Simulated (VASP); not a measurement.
# Sb2AsS2 (P1) in VASP: single point with r2SCAN

Aim: the single point of Sb2AsS2 with r2SCAN.

All numbers are computed with VASP 6.6.1; they aren't measurements. Logs are shortened: lines on timing, memory, paths and dates and some standing lists are left out, and cuts for length are marked.

### 1 Starting point

The typed cell holds 10 atoms: a = 3.964 Å, b = 5.898 Å, c = 11.576 Å, α = 94.93°, β = 79.79°, γ = 108.48°.

The cell was built by a generator and needn't be a form met in nature.

### 2 Single point, r2SCAN

POSCAR

```
Sb2AsS2
1.0
    0.0406766000      3.9634539200     -0.0125923700
    5.5733975200     -1.9265014400      0.0819912400
   -0.1878285400      2.0171749900    -11.3976036000
Sb As S
4 2 4
Direct
    0.0282310000      0.7171950000      0.8193680000
    0.1203590000      0.3052470000      0.1733430000
    0.8632990000      0.2169820000      0.5850670000
    0.0976120000      0.7733170000      0.4306170000
    0.4364990000      0.7958160000      0.9872740000
    0.6054880000      0.2412220000      0.0462000000
    0.2302620000      0.1960170000      0.7755490000
    0.6233810000      0.7710030000      0.2223810000
    0.6777160000      0.7952460000      0.5609020000
    0.4148980000      0.2358900000      0.4203540000
```

INCAR.step1

```
SYSTEM = Sb2AsS2
PREC = Accurate
ENCUT = 520
ISMEAR = -1
SIGMA = 0.1
LREAL = .FALSE.
LASPH = .TRUE.
NELM = 100
NBANDS = 38
GGA = PE
ALGO = Normal
EDIFF = 1E-4
LWAVE = .TRUE.
LCHARG = .FALSE.
```

INCAR.step2

```
SYSTEM = Sb2AsS2
PREC = Accurate
ENCUT = 520
EDIFF = 1E-7
ISMEAR = -1
SIGMA = 0.1
LREAL = .FALSE.
LASPH = .TRUE.
NELM = 100
ALGO = Normal
ISIF = 2
LWAVE = .FALSE.
LCHARG = .FALSE.
METAGGA = R2SCAN
LMIXTAU = .TRUE.
NBANDS = 38
ISTART = 1
```

KPOINTS

```
Automatic mesh
0
Gamma
  5 3 2
  0 0.5 0
```

Potentials or basis: VASP PAW PBE potentials, release 64 (Sb, As, S).

Launch:

```console
cat potpaw_PBE.64/Sb/POTCAR potpaw_PBE.64/As/POTCAR potpaw_PBE.64/S/POTCAR > POTCAR
cp INCAR.step1 INCAR
mpirun -np 1 vasp_std > vasp.out
cp INCAR.step2 INCAR
mpirun -np 1 vasp_std > vasp.out
```

OUTCAR:

```text
SYSTEM = Sb2AsS2
   PREC = Accurate
   ENCUT = 520
   EDIFF = 1E-7
   ISMEAR = -1
   LREAL = .FALSE.
   LASPH = .TRUE.
   NELM = 100
   ISIF = 2
   METAGGA = R2SCAN
   ISTART = 1

 ion  position               nearest neighbor table
   1  0.028  0.717  0.819-   5 2.66   7 2.75   5 2.90
   2  0.120  0.305  0.173-   6 2.32   6 2.64   8 2.92   8 3.18
   3  0.863  0.217  0.585-   9 2.37  10 2.61  10 2.86   7 2.88   7 3.01   4 3.32   4 3.65
   4  0.098  0.773  0.431-   9 2.07  10 2.62   8 2.90   9 2.93   3 3.32   3 3.65
   5  0.436  0.796  0.987-   6 2.56   1 2.66   1 2.90
   6  0.605  0.241  0.046-   2 2.32   5 2.56   2 2.64
   7  0.230  0.196  0.776-   1 2.75   3 2.88   3 3.01
   8  0.623  0.771  0.222-   4 2.90   2 2.92   2 3.18
   9  0.678  0.795  0.561-   4 2.07   3 2.37   4 2.93
  10  0.415  0.236  0.420-   3 2.61   4 2.62   3 2.86

  LATTYP: Found a triclinic cell.
 ALAT       =     8.2452598291
 B/A-ratio  =     0.4807225884
 C/A-ratio  =     1.5199260115
 COS(alpha) =     0.0145134920
 COS(beta)  =     0.2937675282
 COS(gamma) =     0.7347143313

  Lattice vectors:

 A1 = (  -5.6547507200,  -6.0004064000,  -0.0568065000)
 A2 = (  -0.0406766000,  -3.9634539200,   0.0125923700)
 A3 = (  -5.3855689800,  -0.0906735500,  11.3156123600)

Analysis of symmetry for initial positions (statically):
=====================================================================
 Subroutine PRICEL returns:
 Original cell was already a primitive cell.

 Routine SETGRP: Setting up the symmetry group for a
 triclinic supercell.

 Subroutine GETGRP returns: Found  1 space group operations
 (whereof  1 operations were pure point group operations)
 out of a pool of  2 trial point group operations.

The static configuration has the point symmetry C_1 .

Analysis of symmetry for dynamics (positions and initial velocities):
=====================================================================
 Subroutine PRICEL returns:
 Original cell was already a primitive cell.

 Routine SETGRP: Setting up the symmetry group for a
 triclinic supercell.

 Subroutine GETGRP returns: Found  1 space group operations
 (whereof  1 operations were pure point group operations)
 out of a pool of  2 trial point group operations.

The dynamic configuration has the point symmetry C_1 .

 Subroutine INISYM returns: Found  1 space group operations
 (whereof  1 operations are pure point group operations),
 and found     1 'primitive' translations

----------------------------------------------------------------------------------------

                                     Primitive cell

  volume of cell :     252.4603

  direct lattice vectors                    reciprocal lattice vectors
     0.040676600  3.963453920 -0.012592370     0.086318937  0.251556236  0.043098515
     5.573397520 -1.926501440  0.081991240     0.178833927 -0.001845759 -0.003273788
    -0.187828540  2.017174990-11.397603600     0.001191115 -0.000291204 -0.087808909

  length of vectors
     3.963682647  5.897532558 11.576253380     0.269423423  0.178873413  0.087817470

  position of ions in fractional coordinates (direct lattice)
     0.028231000  0.717195000  0.819368000
     0.120359000  0.305247000  0.173343000
     0.863299000  0.216982000  0.585067000
     0.097612000  0.773317000  0.430617000
     0.436499000  0.795816000  0.987274000
     0.605488000  0.241222000  0.046200000
     0.230262000  0.196017000  0.775549000
     0.623381000  0.771003000  0.222381000
     0.677716000  0.795246000  0.560902000
     0.414898000  0.235890000  0.420354000

  ion indices of the primitive-cell ions
   primitive index   ion index
                 1           1
                 2           2
                 3           3
                 4           4
                 5           5
                 6           6
                 7           7
                 8           8
                 9           9
                10          10

----------------------------------------------------------------------------------------

 KPOINTS: Automatic mesh

Automatic generation of k-mesh.
 Grid dimensions read from file:
 generate k-points for:    5    3    2

 Generating k-lattice:

  Cartesian coordinates                     Fractional coordinates (reciprocal lattice)
     0.017263787  0.050311247  0.008619703     0.200000000 -0.000000000  0.000000000
     0.059611309 -0.000615253 -0.001091263    -0.000000000  0.333333333  0.000000000
     0.000595557 -0.000145602 -0.043904454     0.000000000 -0.000000000  0.500000000

  Length of vectors
     0.053884685  0.059624471  0.043908735

  Shift w.r.t. Gamma in fractional coordinates (k-lattice)
     0.000000000  0.500000000  0.000000000

 Subroutine IBZKPT returns following result:
 ===========================================

 Found     16 irreducible k-points:

 Following reciprocal coordinates:
            Coordinates               Weight
  0.000000  0.166667  0.000000      2.000000
  0.200000  0.166667  0.000000      2.000000
  0.400000  0.166667  0.000000      2.000000
 -0.400000  0.166667  0.000000      2.000000
 -0.200000  0.166667 -0.000000      2.000000
  0.000000  0.500000  0.000000      1.000000
[... 8 lines left out ...]
  0.200000  0.500000  0.500000      2.000000
  0.400000  0.500000  0.500000      2.000000
   k-points           NKPTS =     16   k-points in BZ     NKDIM =     16   number of bands    NBANDS=     38
   number of dos      NEDOS =    301   number of ions     NIONS =     10
   total plane-waves  NPLWV = 129600
   dimension x,y,z NGX =    30 NGY =   48 NGZ =   90
   dimension x,y,z NGXF=    60 NGYF=   96 NGZF=  180
   ions per type =               4   2   4
   NGX,Y,Z   is equivalent  to a cutoff of  12.58, 13.53, 12.92 a.u.
   NGXF,Y,Z  is equivalent  to a cutoff of  25.17, 27.06, 25.85 a.u.
 SYSTEM =  Sb2AsS2
   PREC   = accura    normal or accurate (medium, high low for compatibility)
   ISTART =      1    job   : 0-new  1-cont  2-samecut
   ICHARG =      0    charge: 1-file 2-atom 10-const
   ISPIN  =      1    spin polarized calculation?
   LNONCOLLINEAR =      F non collinear calculations
   LSORBIT =      F    spin-orbit coupling
   LASPH  =      T    aspherical Exc in radial PAW
   ENCUT  =  520.0 eV  38.22 Ry    6.18 a.u.   7.37 10.97 21.52*2*pi/ulx,y,z
   NELM   =    100;   NELMIN=  2; NELMDL=  0     # of ELM steps
   EDIFF  = 0.1E-06   stopping-criterion for ELM
   LREAL  =      F    real-space projection
   EDIFFG = 0.1E-05   stopping-criterion for IOM
   NSW    =      0    number of steps for IOM
   IBRION =     -1    ionic relax: 0-MD 1-quasi-New 2-CG
   NFREE  =      0    steps in history (QN), initial steepest desc. (CG)
   ISIF   =      2    stress and relaxation
   ISYM   =      2    0-nonsym 1-usesym 2-fastsym
   POTIM  = 0.5000    time-step for ionic-motion
   TEBEG  =    0.0;   TEEND  =   0.0 temperature during run
   PSTRESS=    0.0 pullay stress
   NELECT =      54.0000    total number of electrons
   NUPDOWN=      -1.0000    fix difference up-down
   EMIN   =  10.00;   EMAX   =-10.00  energy-range for DOS
   EFERMI =   0.00;   METHOD = LEGACY
   ISMEAR =    -1;   SIGMA  =   0.10  broadening in eV -4-tet -1-fermi 0-gaus
   EFERMI_NEDOS =   21; number of points for ismear=-14 and -15
   IALGO  =     38    algorithm
   IMIX   =      4    mixing-type and parameters
     AMIX     =   0.40;   BMIX     =  1.00
     AMIX_MAG =   1.60;   BMIX_MAG =  1.00
  volume/ion in A,a.u.               =      25.25       170.37
  Fermi-wavevector in a.u.,A,eV,Ry     =   0.979058  1.850151 13.041923  0.958554
  Thomas-Fermi vector in A             =   2.109882
   LORBIT       =      0    0 simple, 1 ext, 2 COOP (PROOUT), +10 PAW based schemes
   METAGGA = R2SCAN    functional components
   LHFCALC =     F    Hartree Fock is set to
   AEXX    =    0.0000 exact exchange contribution
   IVDW    =     0    specifies the selected vdW correction
   LEPSILON=     F    determine dielectric tensor
   LRPA    =     F    only Hartree local field effects (RPA)
 non-spin polarized calculation
  energy-cutoff  :      520.00
  volume of cell :      252.46
 maximum number of plane-waves:      6836
 NGX is ok and might be reduce to    30
   NGX = 15   NGY = 21   NGZ = 43

 number of electron      53.9999999 magnetization

 Free energy of the ion-electron system (eV)
  ---------------------------------------------------
  ext. energy  EPLUGINS =         0.00000000
  ---------------------------------------------------
  free energy    TOTEN  =      -161.31730572 eV

  energy without entropy =     -161.25879375  energy(sigma->0) =     -161.28804973

 E-fermi :   5.3787     XC(G=0):  -9.8925

 val. band max:        5.3596817641   @ k =   0.0000   0.1667   0.0000
 cond. band min:       5.6383718142   @ k =   0.0000   0.5000   0.0000
 fundamental gap:      0.2786900501
 Fermi energy:         5.3787420712

 k-point     1 :       0.0000    0.1667    0.0000
  band No.  band energies     occupation
      1     -11.5655      2.00000
      2      -8.7143      2.00000
      3      -8.4052      2.00000
      4      -7.8027      2.00000
      5      -6.7820      2.00000
      6      -6.1758      2.00000
[... 30 lines left out ...]
     37       9.2911      0.00000
     38       9.8001      0.00000

 k-point     2 :       0.2000    0.1667    0.0000
  band No.  band energies     occupation
      1     -11.3351      2.00000
      2      -8.5737      2.00000
      3      -8.1358      2.00000
      4      -7.5832      2.00000
      5      -6.7797      2.00000
      6      -6.0324      2.00000
[... 30 lines left out ...]
     37       9.1388      0.00000
     38       9.3163      0.00000
[... 531 lines left out ...]
     37       9.1271      0.00000
     38       9.4628      0.00000

 k-point    16 :       0.4000    0.5000    0.5000
  band No.  band energies     occupation
      1     -10.9856      2.00000
      2      -8.2937      2.00000
      3      -7.3732      2.00000
      4      -7.1839      2.00000
      5      -6.8466      2.00000
      6      -5.5393      2.00000
[... 30 lines left out ...]
     37       9.4423      0.00000
     38      10.2901      0.00000

------------------------ aborting loop because EDIFF is reached ----------------------------------------

  FORCE on cell =-STRESS in cart. coord.  units (eV):
  Direction    XX          YY          ZZ          XY          YZ          ZX
  --------------------------------------------------------------------------------------
  -------------------------------------------------------------------------------------
  Total       -4.2189615     14.3090273     12.3388007     -2.9500610     13.8338338     -2.3049621
  in kB      -26.7745987     90.8087119     78.3051550    -18.7218342     87.7930135    -14.6278731
  external PRESSURE =      47.4464227 kB  Pullay stress =       0.0000000 kB

 VOLUME and BASIS-vectors are now :
 -----------------------------------------------------------------------------
  energy-cutoff  :      520.00
  volume of cell :      252.46
      direct lattice vectors                 reciprocal lattice vectors
     0.040676600  3.963453920 -0.012592370     0.086318937  0.251556236  0.043098515
     5.573397520 -1.926501440  0.081991240     0.178833927 -0.001845759 -0.003273788
    -0.187828540  2.017174990-11.397603600     0.001191115 -0.000291204 -0.087808909

 POSITION                                       TOTAL-FORCE (eV/Angst)
 -----------------------------------------------------------------------------------
      3.84446      0.38302     -9.28038         1.505347     -0.921965     -0.682718
      1.67360      0.23864     -1.95218         0.325173     -2.482528     -3.593690
      1.13455      4.18381     -6.66144         2.278449     -0.224618     -1.626636
      4.23309     -0.23429     -4.84583        -0.607802      5.765416      7.688440
      4.26772      2.18841    -11.19280        -0.035931      0.512714      0.215776
      1.36038      2.02830     -0.51442        -0.908044      2.478509      3.975987
      0.95618      2.09942     -8.82623        -1.100532     -0.052968      0.970018
      4.28069      1.43398     -2.47924         0.243551      1.073310     -0.280788
      4.35444      2.28549     -6.33627        -0.617493     -6.216747     -6.607663
      1.25263      2.03791     -4.77691        -1.082719      0.068877     -0.058725
 -----------------------------------------------------------------------------------
    total drift:                                0.000149      0.000659      0.000225

  FREE ENERGIE OF THE ION-ELECTRON SYSTEM (eV)
  ---------------------------------------------------
  free  energy   TOTEN  =      -161.3173057158 eV

  energy  without entropy=     -161.2587937523  energy(sigma->0) =     -161.28804973
```

Run time: 11 min. Hardware: 1 thread of Intel Xeon Platinum 8559C (Emerald Rapids), shared host; peak memory 0.43 GiB.

Results:

```yaml
Free_energy: -161.3173 eV
Pressure: 4.7 GPa
Largest_force: 9.629 eV/Å
Band_gap_on_the_k_mesh: none (metal or under the smearing width)
```

Forces on the atoms (eV/Å):
```
Sb   1.505 -0.922 -0.683
Sb   0.325 -2.483 -3.594
Sb   2.278 -0.225 -1.627
Sb  -0.608  5.765  7.688
As  -0.036  0.513  0.216
As  -0.908  2.479  3.976
S   -1.101 -0.053  0.970
S    0.244  1.073 -0.281
S   -0.617 -6.217 -6.608
S   -1.083  0.069 -0.059
```

Stress tensor (GPa, compression positive):
```
-2.68 -1.87 -1.46
-1.87  9.08  8.78
-1.46  8.78  7.83
```

Levels at points of the mesh, in eV from the Fermi level:
| k point | band 23 | band 24 | band 25 | band 26 | band 27 | band 28 | band 29 | band 30 | band 31 | band 32 |
| --- | --- | --- | --- | --- | --- | --- | --- | --- | --- | --- |
| (0.00, 0.50, 0.00) | -1.34 | -1.18 | -0.92 | -0.52 | -0.22 | -0.13 | 0.26 | 0.96 | 1.09 | 1.68 |
| (0.00, 0.50, 0.50) | -1.35 | -0.83 | -0.66 | -0.48 | -0.19 | -0.08 | 0.38 | 0.66 | 1.10 | 1.36 |

Caveat: the k mesh is coarse (spacing up to 0.37 Å⁻¹), so the values aren't converged; the PAW data sets were made with another functional, which shifts forces and pressure a little.
